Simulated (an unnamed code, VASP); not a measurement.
# TaS2 (1T-TaS2, 1 layer) in two plane-wave programs, part 2 of 2

Aim: how closely do two programs agree when they are given the same cell, functional and k mesh? Of the first pair: The structure shown is the start of the unnamed-code relaxation below; VASP solves that cell, so the two are compared at the walk's first step.

VASP 6.6.1 and the unnamed code.

So far: Set-up; the unnamed code: relaxation, PBE; VASP: single point, PBE, start cell, pair 1.

### Step 3. VASP: single point, PBE, start cell, pair 1 (continued)

Level of this step: PBE; plane waves and PAW (S, Ta_pv) (VASP).

Numbers of over 12 decimals in the logs are rounded to 6 here.

Parts of OUTCAR (step 3):

```text
ion  position               nearest neighbor table
   1  0.667  0.333  0.415-   3 2.60   3 2.60   3 2.60
   2  0.333  0.667  0.585-   3 2.60   3 2.60   3 2.60
   3  0.000  0.000  0.500-   1 2.60   2 2.60   1 2.60   2 2.60   1 2.60   2 2.60

  LATTYP: Found a hexagonal cell.
 ALAT       =     3.3400000000
 C/A-ratio  =     6.1341197605

 Subroutine GETGRP returns: Found 12 space group operations
 (whereof 12 operations were pure point group operations)

The static configuration has the point symmetry D_3d.

 Found     19 irreducible k-points:

   k-points           NKPTS =     19   k-points in BZ     NKDIM =     19   number of bands    NBANDS=     17

   dimension x,y,z NGX =    24 NGY =   24 NGZ =  140
   dimension x,y,z NGXF=    48 NGYF=   48 NGZF=  280

   ENCUT  =  400.0 eV  29.40 Ry    5.42 a.u.   5.45  5.45 33.41*2*pi/ulx,y,z

   NELECT =      23.0000    total number of electrons

 k-points in reciprocal lattice and weights: Automatic mesh
   0.00000000  0.00000000  0.00000000       0.007
   0.08333333 -0.00000000  0.00000000       0.042
   0.16666667 -0.00000000  0.00000000       0.042
   0.25000000  0.00000000  0.00000000       0.042
   0.33333333 -0.00000000  0.00000000       0.042
   0.41666667 -0.00000000  0.00000000       0.042
   0.50000000  0.00000000  0.00000000       0.021
   0.08333333  0.08333333  0.00000000       0.042
   0.16666667  0.08333333  0.00000000       0.083
[...]
0.33333333  0.25000000  0.00000000       0.083
   0.33333333  0.33333333  0.00000000       0.014

 dipolmoment           0.000000      0.000000     -0.000000 electrons x Angstroem

 average (electrostatic) potential at core
       1 -93.7952       2 -93.7952       3 -46.0610

 E-fermi :  -2.2085

 k-point     1 :       0.0000    0.0000    0.0000
  band No.  band energies     occupation
    ...
      8      -4.6720      2.00000
      9      -4.6720      2.00000
     10      -2.3110      1.77172
     11      -2.2789      1.60668
     12      -2.2789      1.60668
     13      -1.5708      0.00001
     14      -1.5708      0.00001
     15       1.2643      0.00000
     16       1.2643      0.00000
     17       2.1692      0.00000

 k-point     2 :       0.0833   -0.0000    0.0000
  band No.  band energies     occupation
    ...
      8      -4.6297      2.00000
      9      -4.3254      2.00000
     10      -3.0895      2.00000
     11      -2.6358      1.99961
     12      -2.1868      0.78601
     13      -1.3951      0.00000
     14      -1.2348      0.00000
     15       1.0455      0.00000
     16       1.2761      0.00000
     17       2.4389      0.00000

 k-point     3 :       0.1667   -0.0000    0.0000
  band No.  band energies     occupation
    ...
      8      -4.5584      2.00000
      9      -4.4325      2.00000
     10      -4.0953      2.00000
     11      -3.1034      2.00000
     12      -2.2981      1.71451
     13      -1.2282      0.00000
     14      -0.7882      0.00000
     15       0.8516      0.00000
     16       1.3501      0.00000
     17       2.9742      0.00000

  Total       -2.3839812     -2.3839815     -8.7228987     -0.0000000     -0.0000000     -0.0000000
  in kB      -19.2970583    -19.2970603    -70.6072193     -0.0000000     -0.0000000     -0.0000000
  external PRESSURE =     -36.4004460 kB  Pullay stress =       0.0000000 kB

  energy-cutoff  :      400.00
  volume of cell :      197.93
      direct lattice vectors                 reciprocal lattice vectors
     3.340000000  0.000000000  0.000000000     0.299401198  0.172859353  0.000000000
    -1.670000000  2.892525000  0.000000000     0.000000000  0.345718706  0.000000000
     0.000000000  0.000000000 20.487960000     0.000000000  0.000000000  0.048809154

 POSITION                                       TOTAL-FORCE (eV/Angst)
 -----------------------------------------------------------------------------------
      1.67000      0.96417      8.50000        -0.000000     -0.000000      2.494821
     -0.00000      1.92835     11.98796         0.000000      0.000000     -2.494821
      0.00000      0.00000     10.24398         0.000000      0.000000      0.000000
 -----------------------------------------------------------------------------------
    total drift:                               -0.000000      0.000000      0.000000

  FREE ENERGIE OF THE ION-ELECTRON SYSTEM (eV)
  ---------------------------------------------------
  free  energy   TOTEN  =       -22.6233493488 eV

  energy  without entropy=      -22.6057565211  energy(sigma->0) =      -22.61455293

 vacuum level on the upper side and lower side of the slab         3.106         3.106

 total charge
# of ion       s       p       d       tot
------------------------------------------
    1        1.362   2.293   0.000   3.655
    2        1.362   2.293   0.000   3.655
    3        0.277   6.161   2.153   8.592
--------------------------------------------------
tot          3.002  10.747   2.153  15.902

[... 3 further parts left out ...]
```

This run has no spin polarisation. Its electron count is odd, so without a moment it is a metal by construction.

### Step 4. Differences

Known differences besides the potentials themselves: the data sets hold 25 valence electrons in the unnamed code (on its default PAW (the set named soft_2) files) and 23 in VASP; the cutoff is 420 eV in the unnamed code and 400 eV in VASP. Total energies have different zeros and are not compared.

Forces (eV/Å; atoms numbered as in POSCAR):

| atom | unnamed code x, y, z | VASP x, y, z |
| --- | --- | --- |
| S1 | 0.000, 0.000, 2.494 | 0.000, 0.000, 2.495 |
| S2 | 0.000, 0.000, -2.494 | 0.000, 0.000, -2.495 |
| Ta3 | 0.000, 0.000, 0.000 | 0.000, 0.000, 0.000 |

The forces differ by 0.4 meV/Å r.m.s., which is 0.0 % of the r.m.s. force of 1.176 eV/Å (both taken over all components). Where the cell holds vacuum, a pressure given here is an average over it and none of the material.

### Step 5. The unnamed code: relaxation, PBE

This run makes the geometry at which the two programs are then compared.

The structure compared here is the end of the unnamed-code relaxation.

This is the run of step 2 again, met here at its other cell.

### Step 6. VASP: single point, PBE, cell relaxed in part, pair 2

The same cell, functional, mesh and smearing now go to VASP, with its own data sets.

File INCAR:

```
SYSTEM = TaS2
PREC = Accurate
ENCUT = 500
EDIFF = 1E-06
NELM = 120
ISMEAR = -1
SIGMA = 0.05
LREAL = .FALSE.
ALGO = Normal
GGA = PE
NBANDS = 17
LASPH = .TRUE.
LORBIT = 11
LWAVE = .FALSE.
LCHARG = .FALSE.
ISIF = 2
LDIPOL = .TRUE.
IDIPOL = 3
DIPOL = 0.5 0.5 0.5
LVHAR = .TRUE.
GGA_COMPAT = .FALSE.
NELMDL = -8
```

File POSCAR:

```
TaS2
1.0
    3.3811532713      0.0000000000      0.0000000000
   -1.6905766357      2.9281646270      0.0000000000
    0.0000000000      0.0000000000     20.4879602444
S Ta
2 1
Direct
    0.6666666667      0.3333333333      0.4253000787
    0.3333333333      0.6666666667      0.5746999215
    0.0000000000      0.0000000000      0.4999999999
```

File KPOINTS:

```
Automatic mesh
0
Gamma
12 12 1
0 0 0
```

PAW data sets: S and Ta_pv (PBE family, release 64).

The run is started by

```
> mpirun -np 1 vasp_std
```

Output:

```text
[... set-up lines as in an earlier step ...]
 entering main loop
       N       E                     dE             d eps       ncg     rms          rms(c)
DAV:   1     0.127391982871E+03    0.12739E+03   -0.10275E+04   798   0.979E+02
DAV:   2    -0.110731944119E+02   -0.13847E+03   -0.13563E+03   817   0.208E+02
DAV:   3    -0.246264474288E+02   -0.13553E+02   -0.13381E+02   909   0.631E+01
DAV:   4    -0.248470626968E+02   -0.22062E+00   -0.22007E+00   959   0.943E+00
[...]
DAV:  23    -0.231604670129E+02   -0.49267E-05   -0.27657E-07   660   0.146E-03    0.536E-04
DAV:  24    -0.231604706867E+02   -0.36737E-05   -0.13969E-07   692   0.991E-04    0.793E-04
DAV:  25    -0.231604711263E+02   -0.43964E-06   -0.73183E-09   620   0.361E-04
   1 F= -.23160471E+02 E0= -.23153653E+02  d E =-.136364E-01
```

From OUTCAR (step 6):

```text
  Total       -0.0223108     -0.0223108      0.0057240      0.0000000     -0.0000000     -0.0000000
  in kB       -0.1762249     -0.1762249      0.0452119      0.0000000     -0.0000000     -0.0000000
  external PRESSURE =      -0.1024126 kB  Pullay stress =       0.0000000 kB

 POSITION                                       TOTAL-FORCE (eV/Angst)
 -----------------------------------------------------------------------------------
      1.69058      0.97605      8.71353        -0.000000      0.000000     -0.010251
     -0.00000      1.95211     11.77443        -0.000000     -0.000000      0.010251
      0.00000      0.00000     10.24398         0.000000      0.000000      0.000000
 -----------------------------------------------------------------------------------
    total drift:                               -0.000000      0.000000     -0.000002

  FREE ENERGIE OF THE ION-ELECTRON SYSTEM (eV)
  ---------------------------------------------------
  free  energy   TOTEN  =       -23.1604711263 eV

  energy  without entropy=      -23.1468347477  energy(sigma->0) =      -23.15365294

[... 1 part as in an earlier step ...]

[... 2 further parts left out ...]
[key lines of the parts left out:]
E-fermi :  -2.0012
```

### Step 7. Side by side

What differs besides the data sets and the points named for the pairs above, as far as they apply: the data sets hold 25 valence electrons in the unnamed code (on its default PAW (the set named soft_2) files) and 23 in VASP; the cutoff is 420 eV in the unnamed code and 500 eV in VASP; the unnamed code's pressure holds a Pulay correction, VASP's none. Total energies have different zeros and are not compared.

Compared:

| quantity | unnamed code | VASP | difference |
| --- | --- | --- | --- |
| pressure (GPa) | 0.00 | -0.01 | +0.01 |
| work function, lower of the two faces (eV) | 5.04 | 5.02 | +0.02 |
| work function, higher of the two faces (eV) | 5.04 | 5.02 | +0.02 |

The largest component of a force difference here is 6 meV/Å. Where the cell holds vacuum, a pressure given here is an average over it and none of the material.

### Step 8. Outcome

| Item | Value |
| --- | --- |
| r.m.s. force difference (single point, PBE, start cell, pair 1) | 0.031 % of the r.m.s. force |
| difference in work function, higher of the two faces (single point, PBE, cell relaxed in part, pair 2) | 0.016 eV |

**Reading.** The r.m.s. force difference is 0.031 % of the r.m.s. force (single point, PBE, start cell, pair 1), within the 3 % picked in this series as the mark of a large difference. The data sets hold unlike numbers of valence electrons (25 in the unnamed code and 23 in VASP), so part of the differences may come from the potentials. Such differences can come from data sets, numerical settings and the points named under the comparisons, not from the functional's error against experiment.

[Lines on the potential files, build, host, timing and source positions are cut from VASP's logs without a mark.]

[Logs are printed without paths, hosts, clocks, repeated set-up lines and the standing remarks that a program may print on its own settings, such as how far it seeks lower states.]

[Hosts, paths, dates, database ids (printed as entryN), source tags and the programs' standing remarks are cut or masked in the printed files.]

[VASP runs that did not converge can be left out without a line of their own.]
